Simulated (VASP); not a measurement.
Method: optB86b-vdW, VASP's PBE PAW potentials (set 64) (plane waves; VASP 6.6.1).

A VASP calculation is set up with these files.

**INCAR**
```
SYSTEM = Cu3Au
PREC = Accurate
ENCUT = 520
EDIFF = 1E-7
NELM = 100
ALGO = Normal
LREAL = .FALSE.
LASPH = .TRUE.
ISMEAR = 1
SIGMA = 0.1
GGA = MK
PARAM1 = 0.1234
PARAM2 = 1.0
LUSE_VDW = .TRUE.
AGGAC = 0.0
LMAXMIX = 6
LWAVE = .FALSE.
LCHARG = .FALSE.
ISIF = 2
```

File POSCAR:
```
Cu3Au
7.5738010
  0.4999999848   0.0000000000   0.0000000000
  0.0000000000   0.4999999848   0.0000000000
  0.0000000000   0.0000000000   0.4999999848
Cu Au
3 1
Cartesian
  0.0000000000   0.2499999924   0.2499999924
  0.2499999924   0.0000000000   0.2499999924
  0.2499999924   0.2499999924   0.0000000000
  0.0000000000   0.0000000000   0.0000000000
```

### KPOINTS
```
kpoints
0
gamma
  8 8 8
```

POTCAR, in this order: Cu Au (PBE.64 set). Program: vasp_std.

Output

**OSZICAR**
```
       N       E                     dE             d eps       ncg     rms          rms(c)
DAV:   1     0.364622078980E+03    0.36462E+03   -0.20695E+04  1892   0.270E+03
DAV:   2     0.286388504351E+02   -0.33598E+03   -0.32683E+03  1820   0.442E+02
DAV:   3    -0.527992612290E+01   -0.33919E+02   -0.32346E+02  2380   0.177E+02
DAV:   4    -0.632283348681E+01   -0.10429E+01   -0.10344E+01  2538   0.337E+01
DAV:   5    -0.633507829358E+01   -0.12245E-01   -0.12231E-01  2634   0.304E+00    0.149E+01
DAV:   6    -0.486558331174E+01    0.14695E+01   -0.26812E+01  2104   0.116E+02    0.733E+00
DAV:   7    -0.375604924078E+01    0.11095E+01   -0.68025E+00  2252   0.856E+01    0.458E+00
DAV:   8    -0.375045305575E+01    0.55962E-02   -0.43469E-01  2522   0.802E+00    0.306E+00
DAV:   9    -0.375264949984E+01   -0.21964E-02   -0.28151E-01  2796   0.128E+01    0.184E+00
DAV:  10    -0.372489640706E+01    0.27753E-01   -0.13741E-01  2952   0.101E+01    0.169E-01
DAV:  11    -0.372575074863E+01   -0.85434E-03   -0.13049E-02  2654   0.139E+00    0.203E-01
DAV:  12    -0.372560874080E+01    0.14201E-03   -0.30785E-04  2778   0.225E-01    0.763E-02
DAV:  13    -0.372556915425E+01    0.39587E-04   -0.18556E-04  2588   0.137E-01    0.177E-02
DAV:  14    -0.372556896110E+01    0.19314E-06   -0.11756E-05  2224   0.358E-02    0.890E-03
DAV:  15    -0.372556897403E+01   -0.12922E-07   -0.41413E-07  1678   0.969E-03
   1 F= -.37255690E+01 E0= -.37254158E+01  d E =-.459539E-03
```

**OUTCAR**
```
------------------------ aborting loop because EDIFF is reached ----------------------------------------
  FORCE on cell =-STRESS in cart. coord.  units (eV):
  Direction    XX          YY          ZZ          XY          YZ          ZX
  --------------------------------------------------------------------------------------
  Total       -1.2808717     -1.2808717     -1.2808717      0.0000000      0.0000000      0.0000000
  in kB      -37.7889286    -37.7889286    -37.7889286      0.0000000      0.0000000      0.0000000
  external PRESSURE =     -37.7889286 kB  Pullay stress =       0.0000000 kB
  volume of cell :       54.31
      direct lattice vectors                 reciprocal lattice vectors
     3.786900385  0.000000000  0.000000000     0.264068208  0.000000000  0.000000000
     0.000000000  3.786900385  0.000000000     0.000000000  0.264068208  0.000000000
     0.000000000  0.000000000  3.786900385     0.000000000  0.000000000  0.264068208
  FREE ENERGIE OF THE ION-ELECTRON SYSTEM (eV)
  ---------------------------------------------------
  free  energy   TOTEN  =        -3.7255689740 eV

  energy  without entropy=       -3.7251094351  energy(sigma->0) =       -3.72541579
```
(Selected blocks of OUTCAR.)

The compound is Cu3Au in the L1_2 structure. This cell is one point of a volume scan, at 1.03 of the reference volume.
